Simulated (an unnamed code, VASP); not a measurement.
# Ga4As3P (random alloy of the zinc-blende GaP-GaAs line, x = 0.75): VASP beside the unnamed code, part 2 of 2

Wanted: the spread between two codes on one cell, functional and k mesh. The cell is taken from a series of runs on this material, whose earlier steps may have relaxed, scaled, displaced or heated it; both programs get it as it stands.

VASP 6.6.1 and the unnamed code.

So far. Step 2 (VASP: single point, PBE): The run ends at a pressure of -0.09 GPa, with forces up to 0.026 eV/Å.

## (3) the unnamed code: single point, PBE

Level of this step: the unnamed code beside VASP: Kohn-Sham DFT, plane waves, PBE (unnamed code).

The unnamed code runs on its default PAW (the set named soft_2) files.

The same cell, functional, mesh and smearing now go to the unnamed code, which takes its cutoff from its data sets.

input.yaml reads:

```yaml
crystal:
  lattice:
    - [11.37475, -8.0e-05, -0.00075]
    - [-8.0e-05, 11.37585, -9.0e-05]
    - [-0.00075, -9.0e-05, 11.37428]
  atoms:
    - { symbol: Ga, position: [0.00391, 0.00307, 0.00383] }
    - { symbol: P, position: [0.12756, 0.125, 0.12503] }
    - { symbol: Ga, position: [0.00335, 0.24653, 0.24638] }
    - { symbol: As, position: [0.12645, 0.37319, 0.37385] }
    - { symbol: Ga, position: [0.24446, 0.99957, 0.2497] }
    - { symbol: As, position: [0.3733, 0.12431, 0.37399] }
    - { symbol: Ga, position: [0.25361, 0.24735, 0.00346] }
    - { symbol: P, position: [0.37494, 0.37516, 0.12299] }
    - { symbol: Ga, position: [0.00708, 0.00024, 0.50064] }
    - { symbol: P, position: [0.12644, 0.1242, 0.62519] }
    - { symbol: Ga, position: [0.00456, 0.24689, 0.74693] }
    - { symbol: As, position: [0.12811, 0.37323, 0.87615] }
    - { symbol: Ga, position: [0.25067, 0.0071, 0.7502] }
    - { symbol: P, position: [0.37295, 0.12617, 0.87629] }
    - { symbol: Ga, position: [0.2474, 0.24681, 0.50364] }
    - { symbol: As, position: [0.37405, 0.37417, 0.62709] }
    - { symbol: Ga, position: [0.00079, 0.49962, 0.00019] }
    - { symbol: As, position: [0.12723, 0.6255, 0.12523] }
    - { symbol: Ga, position: [0.00399, 0.75378, 0.25355] }
    - { symbol: P, position: [0.1255, 0.87743, 0.37491] }
    - { symbol: Ga, position: [0.25407, 0.49654, 0.24657] }
    - { symbol: As, position: [0.37599, 0.62634, 0.37293] }
    - { symbol: Ga, position: [0.25412, 0.74788, 0.99736] }
    - { symbol: As, position: [0.37515, 0.87548, 0.12541] }
    - { symbol: Ga, position: [0.00028, 0.50027, 0.49896] }
    - { symbol: As, position: [0.12657, 0.6263, 0.62501] }
    - { symbol: Ga, position: [0.99989, 0.75137, 0.75044] }
    - { symbol: As, position: [0.12747, 0.87719, 0.87527] }
    - { symbol: Ga, position: [0.25392, 0.50314, 0.7542] }
    - { symbol: P, position: [0.37588, 0.62439, 0.8774] }
    - { symbol: Ga, position: [0.24769, 0.75437, 0.49588] }
    - { symbol: As, position: [0.37409, 0.87639, 0.62516] }
    - { symbol: Ga, position: [0.49549, 0.00329, 0.99687] }
    - { symbol: As, position: [0.62293, 0.12511, 0.12497] }
    - { symbol: Ga, position: [0.49565, 0.25348, 0.2464] }
    - { symbol: As, position: [0.62387, 0.37598, 0.37281] }
    - { symbol: Ga, position: [0.74673, 0.99735, 0.25321] }
    - { symbol: As, position: [0.8773, 0.12308, 0.3748] }
    - { symbol: Ga, position: [0.75001, 0.25036, 0.99995] }
    - { symbol: As, position: [0.87524, 0.37503, 0.12525] }
    - { symbol: Ga, position: [0.50255, 0.99639, 0.49592] }
    - { symbol: As, position: [0.62388, 0.12417, 0.62501] }
    - { symbol: Ga, position: [0.49618, 0.24706, 0.75421] }
    - { symbol: As, position: [0.62194, 0.37618, 0.87717] }
    - { symbol: Ga, position: [0.75053, 0.99906, 0.75048] }
    - { symbol: As, position: [0.87724, 0.12503, 0.87522] }
    - { symbol: Ga, position: [0.75037, 0.24998, 0.49886] }
    - { symbol: As, position: [0.87621, 0.3742, 0.62501] }
    - { symbol: Ga, position: [0.49646, 0.50326, 0.00376] }
    - { symbol: P, position: [0.62289, 0.62543, 0.12504] }
    - { symbol: Ga, position: [0.50596, 0.75098, 0.24941] }
    - { symbol: P, position: [0.62482, 0.87437, 0.37385] }
    - { symbol: Ga, position: [0.74709, 0.50372, 0.24618] }
    - { symbol: As, position: [0.87419, 0.62718, 0.37389] }
    - { symbol: Ga, position: [0.74658, 0.74744, 0.00404] }
    - { symbol: As, position: [0.8753, 0.87536, 0.12685] }
    - { symbol: Ga, position: [0.49908, 0.49979, 0.50036] }
    - { symbol: As, position: [0.62377, 0.62633, 0.62513] }
    - { symbol: Ga, position: [0.49569, 0.747, 0.75343] }
    - { symbol: As, position: [0.62282, 0.87427, 0.87621] }
    - { symbol: Ga, position: [0.74943, 0.4997, 0.75016] }
    - { symbol: As, position: [0.8742, 0.62535, 0.87619] }
    - { symbol: Ga, position: [0.74694, 0.75392, 0.49717] }
    - { symbol: As, position: [0.87619, 0.87623, 0.62312] }
kpoints:
  mp_grid: { grid: [1, 1, 1] }
hamiltonian:
  xc: pbe
scf:
  occupations: { method: fermi_dirac, width: 0.025 }
output:
  forces: true
  stress: true
  populations: true
  dos:
    method: { smearing: { sigma: 0.08 } }
    de: 0.05
    projected: { site_lists: { As: [As], Ga: [Ga], P: [P] } }
  eigenvalues: true
  write_density: true
  write_potential: true
  volumetric_format: npy
```

On the command line:

```
> dft run input.yaml --threads 4 --pin off --max-ram 8192MiB --backend cpu --events-out ev --progress --plain --runs-dir out
```

Numbers of over 12 decimals in the logs are rounded to 6 here.

What it wrote:

```text
Engine: dft, aarch64-unknown-linux-gnu
Pseudopotentials: kind: paw
Pseudopotential: Ga, paw, valence charge 13, recommended cutoff 420 eV (normal), Ga.paw
Pseudopotential: P, paw, valence charge 5, recommended cutoff 420 eV (normal), P.paw
Pseudopotential: As, paw, valence charge 15, recommended cutoff 420 eV (normal), As.paw
Functional definition: PBE
  parameter kappa = 0.804
  parameter beta = 0.066725
  exchange = pbe_x(kappa = kappa, mu = beta*pi^2/3)
  correlation = pbe_c(beta = beta)
Crystal: 64 atoms, lattice volume = 1471.803 Å³
Basis set: ecut = 420 eV, 28671 PW (Γ), exchange–correlation on 160×160×160 points (8 copies of the dense FFT grid, shifted against one another)
Bands: 490, of which v1, the nominal top of the filled ones, is band 408 counted from 1 (407 counted from 0)
Symmetry: 1 space group operations
Space group: P1 (ITA 1), of the structure as read, at distance tolerance 1.1e-4 Å
k-points: 1
Non-local potential: Ga, projectors of the file, l = 0: 2, l = 1: 2, l = 2: 3, l = 3: 1
Non-local potential: P, projectors of the file, l = 0: 2, l = 1: 2, l = 2: 2
Non-local potential: As, projectors of the file, l = 0: 2, l = 1: 2, l = 2: 3, l = 3: 1
PAW form: soft (Blöchl's): semilocal exchange-correlation on the pseudo side does not see the compensation charge
PAW one-centre angular grid: Ga, 590 points (default); XC on 64 Gauss nodes
PAW one-centre angular grid: P, 110 points (default); XC on 64 Gauss nodes
PAW one-centre angular grid: As, 590 points (default); XC on 64 Gauss nodes
Initial density: superposition of atomic densities (neutral atoms: chi_scale 0, normalization atom), corrected by the library's trained network
Initial wavefunctions: pseudopotential atomic-orbital guess
Functional: x = pbe(κ = 0.804, μ = 0.219515), c = pbe(β = 0.066725)
SCF iter   1: F=—  HF=-243666.979470 eV  |F-HF|=—  |Δ(HF+E_count)|=         —  Δρ=1.92e-3  dr2=3.27e-2  ethr=1.77e-3  ⟨swp⟩=6.0  Hψ=1642  notcnv=0  defer=63
preconditioner: auto → Resta (q_TF=auto, 2.473 Å⁻¹)  ε∞=3.7  [insulator: Δε(μ)=0.465 eV  Ē_g=14.222 eV  σ=0.025 eV  W_gap=1.00  n_scr=388 (ndim 8)  ℏωp=23.2 eV  f_vac=0.077  D(μ)=0.02/eV (n_scr^D=0)  ε∞_Penn≈3.7]
SCF iter   2: F=—  HF=-243666.937925 eV  |F-HF|=—  |Δ(HF+E_count)|=   4.15e-2  Δρ=7.66e-4  dr2=7.39e-3  ethr=4.01e-6  ⟨swp⟩=3.0  Hψ=973  notcnv=0  defer=70
SCF iter   3: F=—  HF=-243666.939098 eV  |F-HF|=—  |Δ(HF+E_count)|=   1.17e-3  Δρ=4.84e-4  dr2=1.76e-3  ethr=9.06e-7  ⟨swp⟩=2.0  Hψ=822  notcnv=0  defer=70
SCF iter   4: F=—  HF=-243666.937834 eV  |F-HF|=—  |Δ(HF+E_count)|=   1.26e-3  Δρ=1.44e-4  dr2=2.46e-4  ethr=2.16e-7  ⟨swp⟩=2.0  Hψ=636  notcnv=0  defer=70
SCF iter   5: F=—  HF=-243666.937892 eV  |F-HF|=—  |Δ(HF+E_count)|=   5.76e-5  Δρ=3.78e-5  dr2=2.39e-5  ethr=3.02e-8  ⟨swp⟩=2.0  Hψ=822  notcnv=0  defer=70
SCF iter   6: F=—  HF=-243666.938081 eV  |F-HF|=—  |Δ(HF+E_count)|=   1.89e-4  Δρ=2.89e-5  dr2=7.88e-6  ethr=2.93e-9  ⟨swp⟩=3.0  Hψ=824  notcnv=0  defer=70
SCF iter   7: F=—  HF=-243666.938086 eV  |F-HF|=—  |Δ(HF+E_count)|=   4.30e-6  Δρ=8.03e-6  dr2=7.03e-7  ethr=9.66e-10  ⟨swp⟩=2.0  Hψ=702  notcnv=0  defer=70
SCF iter   8: F=—  HF=-243666.938087 eV  |F-HF|=—  |Δ(HF+E_count)|=   1.23e-6  Δρ=2.36e-6  dr2=1.46e-7  ethr=8.61e-11  ⟨swp⟩=3.0  Hψ=839  notcnv=0  defer=70
SCF iter   9: F=-243666.938087 eV  HF=-243666.938087 eV  |F-HF|=6.02e-9  |Δ(HF+E_count)|=   3.38e-9  Δρ=8.20e-7  dr2=9.40e-9  ethr=1.23e-11  ⟨swp⟩=18.0  Hψ=3822  notcnv=0
SCF 1 converged in 9 iterations: F = -243666.938087 eV  dr2 = 9.40e-9
  greatest PAW one-centre occupation: 0.999 electrons in one spin orbital (limit 2), on the As atom at site 41 (counted from 0), in its partial waves of l = 2
SCF converged after 9 iterations
Free energy (F): -243666.938087 eV
Harris-Foulkes:  -243666.938087 eV  (|F-HF|=6.02e-9)
Internal energy: -243666.937920 eV  (E = F + TS)
E sigma→0 (E₀):  -243666.938003 eV
Entropy (-TS):   -0.000167 eV (-0.003 meV/atom)
Fermi energy:    7.656518 eV
--- Per-component energies (eV) ---
  E_band       = -8348.582765
  E_kinetic    = 6731.934820
  E_local      = -116482.228220  (includes V_loc(G=0)·N_el)
  E_nonlocal   = -2211.393145
  E_hartree    = 57776.280614
  E_xc         = -4585.130010
  E_vxc        = -4220.983011  (∫ρ·V_xc dr)
  E_paw        = -112281.885524  (= ΣΔE_a)
  E_vpaw       = -7718.457702  (= ΣTr[D̂ρ^β])
  E_aug_tail   = -0.003329  (compensation charges beyond the density's cutoff)
  E_ewald      = -72614.513126
  E_smearing   = -0.000167  (= −TS)
  E_closure    = 0.000000  (closes the sum)
  Σ components = -243666.938087   (vs F -243666.938087, Δ=0.00e0)
--- Forces (eV/Å), atoms counted from 1 ---
  atom   1  Ga    -0.00229816    -0.00372777    -0.00129143
  atom   2  P     -0.00208574     0.00518104     0.00508209
  atom   3  Ga     0.00312568    -0.00225164    -0.00023717
  atom   4  As    -0.00187354     0.00238708     0.00048965
[...]
atom  24  As    -0.00166112    -0.00535309    -0.00899223
  atom  25  Ga     0.00208665     0.00151404     0.00125554
  atom  26  As    -0.00067602     0.00094218    -0.00373683
  atom  27  Ga     0.00554819    -0.00374819    -0.00134367
  atom  28  As    -0.00468197     0.00433289     0.00126736
  atom  29  Ga     0.00058884     0.00561047     0.00270590
  atom  30  P      0.00478424    -0.00243504     0.00536037
  atom  31  Ga    -0.00636765    -0.00038208     0.00207660
  atom  32  As     0.00524282    -0.00276079    -0.00344704
  atom  33  Ga     0.00210051     0.00669937     0.00638177
  atom  34  As    -0.00086110    -0.00187979    -0.00301699
  atom  35  Ga    -0.00369279     0.00125890    -0.00402515
  atom  36  As     0.00583160     0.00698005    -0.00014256
  atom  37  Ga    -0.00188090    -0.00877239     0.00226343
  atom  38  As    -0.00316253     0.00488275     0.00654183
  atom  39  Ga    -0.00604956    -0.00302872     0.00426885
  atom  40  As     0.00352133     0.00259036     0.00155953
  atom  41  Ga    -0.00045633     0.00158342     0.00100957
  atom  42  As     0.00146352     0.00196990     0.00255647
  atom  43  Ga    -0.00346520    -0.00429600    -0.00517046
[...]
atom  57  Ga    -0.00228011     0.00358580    -0.00266500
  atom  58  As     0.00448422    -0.00137069    -0.00145380
  atom  59  Ga    -0.00461161     0.00093251     0.00381217
  atom  60  As     0.00066887    -0.00176824     0.00412107
  atom  61  Ga    -0.00636857     0.00249855     0.00371025
  atom  62  As    -0.00461810     0.00367364     0.00489310
  atom  63  Ga    -0.00548319     0.00647846    -0.01105199
  atom  64  As     0.00051102    -0.00246250    -0.00042895
  max |Σ_I F_I| component: 4.67e-7 eV/Å
--- Stress (GPa, compression-positive) ---
        0.003319      -0.000496       0.005106
       -0.000496      -0.007532       0.000493
        0.005106       0.000493      -0.005109
  P = ⅓ Tr σ = -0.0031 GPa (-0.031 kbar)
--- Band table (eV) ---
  k-point 0: bands = [... 404 lower, 6.4509, 7.4065, 7.4092, 7.4163, 7.8746, 8.3970, 8.4083, 8.4107, ... 78 higher]
--- Löwdin populations: 64 sites ---
  site symbol       q [e]
     0     Ga     12.9167
     1      P      5.0318
     2     Ga     12.9172
     3     As     15.0453
     4     Ga     12.9173
     5     As     15.0468
     6     Ga     12.9112
     7      P      5.0320
     8     Ga     12.9148
     9      P      5.0294
    10     Ga     12.9162
    11     As     15.0461
    12     Ga     12.9159
    13      P      5.0307
    14     Ga     12.9199
    15     As     15.0448
    16     Ga     12.9211
    17     As     15.0460
    18     Ga     12.9175
    19      P      5.0298
    20     Ga     12.9190
    21     As     15.0462
    22     Ga     12.9213
    23     As     15.0471
[...]
56     Ga     12.9211
    57     As     15.0443
    58     Ga     12.9174
    59     As     15.0452
    60     Ga     12.9175
    61     As     15.0437
    62     Ga     12.9166
    63     As     15.0442
  spilling = 0.001609 (of n_electrons = 816.000000)
```

Run time: 35 s. Hardware: 4 threads of Arm Neoverse V2, shared host; peak memory 2.2 GiB.

The column dr2 measures how far the density is from self-consistency, as an energy; F and HF (Harris–Foulkes) agree once it is small.

## (4) Differences

Known differences besides the potentials themselves: the data sets hold 816 valence electrons in the unnamed code (default PAW (the set named soft_2) files) and 576 in VASP; the cutoff is 420 eV in the unnamed code and 400 eV in VASP (PREC = Accurate, projectors in real space); VASP leaves aspherical gradient terms in its spheres out (LASPH is not set), the unnamed code keeps them. Total energies have different zeros and are not compared.

Compared:

```tsv
quantity	unnamed code	VASP	difference
pressure (GPa)	0.00	-0.09	+0.09
gap on the k mesh (eV)	0.458	0.456	+0.002
```

At this near-relaxed geometry the largest component of a force difference is 15 meV/Å. A gap on the mesh is an upper bound, since the band edges may lie between its points.

## (5) Results

```yaml
difference_in_gap_on_the_k_mesh_single_point_pbe: 0.0022 eV
```

**Reading.** The difference in gap on the k mesh is 0.0022 eV (single point, PBE), within the 0.08 eV picked in this series as the mark of a large difference. Such differences can come from data sets, numerical settings and the points named under the comparisons, not from the functional's error against experiment.

[Lines on the potential files, build, host, timing and source positions are cut from VASP's logs without a mark.]

[Logs are printed without paths, hosts, clocks, repeated set-up lines and the standing remarks that a program may print on its own settings, such as how far it seeks lower states.]

[Hosts, paths, dates, database ids (printed as entryN), source tags and the programs' standing remarks are cut or masked in the printed files.]
